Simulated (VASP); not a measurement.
All values below come from PBE GGA, VASP's PBE PAW potentials (set 64) (plane waves; VASP).

A VASP calculation is set up with these files.

### POSCAR
```
Pt3Ti(100) slab
1
    3.9463690324     0.0000000000     0.0000000000
    0.0000000000     3.9463690324     0.0000000000
    0.0000000000     0.0000000000    30.8863780393
Ti Pt
4 12
Direct
  0.0000000000   0.0000000000   0.2769480500
  0.0000000000   1.0000000000   0.4048157219
  0.0000000000   0.0000000000   0.5341159364
  1.0000000000   1.0000000000   0.6648759723
  0.5000000000   0.5000000000   0.2772841462
  1.0000000000   0.5000000000   0.3397902761
  0.5000000000   0.0000000000   0.3397902761
  0.5000000000   0.5000000000   0.4040777596
  1.0000000000   0.5000000000   0.4677308528
  0.5000000000   0.0000000000   0.4677308528
  0.5000000000   0.5000000000   0.5316599157
  0.0000000000   0.5000000000   0.5951832603
  0.5000000000   0.0000000000   0.5951832603
  0.5000000000   0.5000000000   0.6591742440
  0.0000000000   0.5000000000   0.7208197379
  0.5000000000   0.0000000000   0.7208197379
```

File KPOINTS:
```
Automatic mesh
0
Gamma
7 7 1
0 0 0
```

**INCAR**
```
! general
SYSTEM  = Pt3Ti(100) slab
PREC    = Normal
ENCUT   = 400
LREAL   = .FALSE.
LASPH   = .TRUE.

! electronic loop
EDIFF   = 1E-6   ! SCF stop (eV)
NELM    = 100
NELMIN  = 4
ALGO    = Normal
LMAXMIX = 6   ! l cut-off of mixed one-centre charges

! smearing
ISMEAR  = 1
SIGMA   = 0.1

! functional
GGA     = PE   ! PBE

! output
LWAVE   = .FALSE.
LCHARG  = .FALSE.
LORBIT  = 11
LVHAR   = .TRUE.

! other
LDIPOL  = .TRUE.
IDIPOL  = 3
DIPOL   = 0.5 0.5 0.5
```

POTCAR, in this order: Ti_sv Pt (PBE.64 set). Program: vasp_std. Read from the step before: WAVECAR.

Output of the run:

OUTCAR:
```
 ion  position               nearest neighbor table
   1  0.000  0.000  0.277-   6 2.77   7 2.77   6 2.77   7 2.77   5 2.79   5 2.79   5 2.79   5 2.79
  LATTYP: Found a simple tetragonal cell.
 ALAT       =     3.9463690324
 C/A-ratio  =     7.8265306122
 Subroutine PRICEL returns:
 Original cell was already a primitive cell.
 Subroutine GETGRP returns: Found  8 space group operations
The static configuration has the point symmetry C_4v.
The dynamic configuration has the point symmetry C_4v.
 Subroutine INISYM returns: Found  8 space group operations
 Subroutine IBZKPT returns following result:
 Found     10 irreducible k-points:

 Following reciprocal coordinates:
            Coordinates               Weight
  0.000000  0.000000  0.000000      1.000000
  0.142857  0.000000  0.000000      4.000000
  0.285714  0.000000  0.000000      4.000000
  0.428571  0.000000  0.000000      4.000000
  0.142857  0.142857  0.000000      4.000000
  0.285714  0.142857  0.000000      8.000000
  0.428571  0.142857  0.000000      8.000000
  0.285714  0.285714  0.000000      4.000000
  0.428571  0.285714  0.000000      8.000000
...
```

OSZICAR:
```
       N       E                     dE             d eps       ncg     rms          rms(c)
DAV:   1    -0.114345083937E+03   -0.11435E+03   -0.11363E+00  3608   0.372E+00    0.301E+00
DAV:   2    -0.199008544996E+03   -0.84663E+02   -0.32187E+02  3540   0.640E+01    0.682E+01
DAV:   3    -0.114147316945E+03    0.84861E+02   -0.16783E+02  3100   0.389E+01    0.105E+01
DAV:   4    -0.113606791130E+03    0.54053E+00   -0.39566E+01  2864   0.173E+01    0.321E+00
DAV:   5    -0.114232834977E+03   -0.62604E+00   -0.57165E+00  2932   0.574E+00    0.230E+00
DAV:   6    -0.114144488359E+03    0.88347E-01   -0.13656E+00  2856   0.328E+00    0.158E+00
DAV:   7    -0.114130757223E+03    0.13731E-01   -0.16368E-01  2968   0.152E+00    0.132E+00
DAV:   8    -0.114118136709E+03    0.12621E-01   -0.33450E-02  2972   0.657E-01    0.820E-01
DAV:   9    -0.114110074264E+03    0.80624E-02   -0.14074E-02  2996   0.505E-01    0.444E-01
DAV:  10    -0.114109782376E+03    0.29189E-03   -0.68254E-03  3032   0.390E-01    0.365E-01
DAV:  11    -0.114109634093E+03    0.14828E-03   -0.14267E-03  2792   0.170E-01    0.382E-01
DAV:  12    -0.114108499398E+03    0.11347E-02   -0.88655E-04  2940   0.159E-01    0.328E-01
DAV:  13    -0.114107502976E+03    0.99642E-03   -0.13504E-03  3216   0.172E-01    0.236E-01
DAV:  14    -0.114107083091E+03    0.41988E-03   -0.63251E-04  2972   0.968E-02    0.148E-01
DAV:  15    -0.114106857755E+03    0.22534E-03   -0.67484E-04  3148   0.110E-01    0.729E-02
DAV:  16    -0.114106900005E+03   -0.42250E-04   -0.74572E-04  3096   0.100E-01    0.692E-02
DAV:  17    -0.114106850486E+03    0.49519E-04   -0.24891E-04  2844   0.812E-02    0.489E-02
DAV:  18    -0.114106833825E+03    0.16661E-04   -0.32214E-05  2760   0.186E-02    0.289E-02
DAV:  19    -0.114106833983E+03   -0.15792E-06   -0.61766E-06  2148   0.130E-02
   1 F= -.11410683E+03 E0= -.11410614E+03  d E =-.206912E-02
```

File OUTCAR:
```
------------------------ aborting loop because EDIFF is reached ----------------------------------------
  FORCE on cell =-STRESS in cart. coord.  units (eV):
  Direction    XX          YY          ZZ          XY          YZ          ZX
  --------------------------------------------------------------------------------------
  Total       -5.6236047     -5.6236047     -1.1574431      0.0000000      0.0000000      0.0000000
  in kB      -18.7310876    -18.7310876     -3.8552083      0.0000000      0.0000000      0.0000000
  external PRESSURE =     -13.7724612 kB  Pullay stress =       0.0000000 kB
  volume of cell :      481.02
      direct lattice vectors                 reciprocal lattice vectors
     3.946369032  0.000000000  0.000000000     0.253397488  0.000000000  0.000000000
     0.000000000  3.946369032  0.000000000     0.000000000  0.253397488  0.000000000
     0.000000000  0.000000000 30.886378039     0.000000000  0.000000000  0.032376733
 POSITION                                       TOTAL-FORCE (eV/Angst)
 -----------------------------------------------------------------------------------
      0.00000      0.00000      8.55392         0.000000      0.000000      0.016280
      0.00000      0.00000     12.50329         0.000000      0.000000     -0.004480
      0.00000      0.00000     16.49691        -0.000000      0.000000     -0.010572
      0.00000      0.00000     20.53561        -0.000000      0.000000     -0.010188
      1.97318      1.97318      8.56430        -0.000000      0.000000      0.015330
      0.00000      1.97318     10.49489         0.000000     -0.000000      0.011485
      1.97318      0.00000     10.49489        -0.000000      0.000000      0.011485
      1.97318      1.97318     12.48050        -0.000000      0.000000     -0.002184
      0.00000      1.97318     14.44651         0.000000     -0.000000     -0.000832
      1.97318      0.00000     14.44651        -0.000000      0.000000     -0.000832
      1.97318      1.97318     16.42105        -0.000000      0.000000      0.013322
      0.00000      1.97318     18.38306         0.000000      0.000000     -0.001682
      1.97318      0.00000     18.38306        -0.000000      0.000000     -0.001682
      1.97318      1.97318     20.35950        -0.000000      0.000000     -0.009311
      0.00000      1.97318     22.26351        -0.000000      0.000000     -0.013069
      1.97318      0.00000     22.26351        -0.000000      0.000000     -0.013069
 -----------------------------------------------------------------------------------
    total drift:                               -0.000000      0.000000     -0.006229
  FREE ENERGIE OF THE ION-ELECTRON SYSTEM (eV)
  ---------------------------------------------------
  free  energy   TOTEN  =      -114.1068339834 eV

  energy  without entropy=     -114.1047648586  energy(sigma->0) =     -114.10614428

 total charge

# of ion       s       p       d       tot
------------------------------------------
    1        2.196   6.087   1.766  10.050
    2        2.205   6.147   1.760  10.112
    3        2.205   6.148   1.773  10.125
    4        2.212   6.154   1.798  10.165
    5        0.713   0.446   8.062   9.221
    6        0.686   0.627   8.044   9.358
    7        0.686   0.627   8.044   9.358
    8        0.683   0.629   8.049   9.360
    9        0.681   0.630   8.040   9.351
   10        0.681   0.630   8.040   9.351
   11        0.685   0.636   8.043   9.364
   12        0.680   0.622   8.046   9.348
   13        0.680   0.622   8.046   9.348
   14        0.684   0.627   8.063   9.374
   15        0.690   0.442   8.080   9.212
   16        0.690   0.442   8.080   9.212
--------------------------------------------------
tot         17.057  31.517 103.734 152.307
```
(Selected blocks of OUTCAR.)

**OUTCAR**
```
 val. band max:        3.1862543338   @ k =   0.2857   0.1429   0.0000

 cond. band min:       3.2170247543   @ k =   0.4286   0.2857   0.0000


 Fermi energy:         3.2059895989

 k-point     1 :       0.0000    0.0000    0.0000
  band No.  band energies     occupation
      1     -54.8840      2.00000
      2     -54.7638      2.00000
      3     -54.6900      2.00000
      4     -54.6413      2.00000
      5     -31.1150      2.00000
      6     -31.0967      2.00000
      7     -31.0967      2.00000
      8     -31.0427      2.00000
      9     -30.9863      2.00000
     10     -30.9863      2.00000
     11     -30.9862      2.00000
     12     -30.8871      2.00000
     13     -30.8630      2.00000
     14     -30.8630      2.00000
     15     -30.8404      2.00000
     16     -30.8404      2.00000
     17      -6.2386      2.00000
     18      -5.7040      2.00000
     19      -4.9561      2.00000
     20      -4.0611      2.00000
     21      -3.5010      2.00000
     22      -3.2017      2.00000
     23      -3.1896      2.00000
     24      -3.1098      2.00000
     25      -3.0181      2.00000
     26      -2.9075      2.00000
     27      -2.8491      2.00000
     28      -2.8491      2.00000
     29      -2.8148      2.00000
     30      -2.7086      2.00000
     31      -2.6952      2.00000
     32      -2.6729      2.00000
     33      -2.6109      2.00000
     34      -2.4906      2.00000
     35      -2.4906      2.00000
     36      -2.4566      2.00000
     37      -2.1259      2.00000
     38      -2.0890      2.00000
     39      -2.0836      2.00000
     40      -1.9822      2.00000
     41      -1.9822      2.00000
     42      -1.3871      2.00000
     43      -1.2917      2.00000
     44      -1.2917      2.00000
     45      -0.8268      2.00000
     46      -0.4284      2.00000
     47      -0.2014      2.00000
     48      -0.2014      2.00000
     49      -0.0865      2.00000
     50       0.0142      2.00000
     51       0.0532      2.00000
...
```

Unless said otherwise, spin-orbit coupling is left out, though it shifts the bands of the heavy elements here.

The cell is a thin slab with vacuum, built from Pt3Ti (L1_2): (100) face.
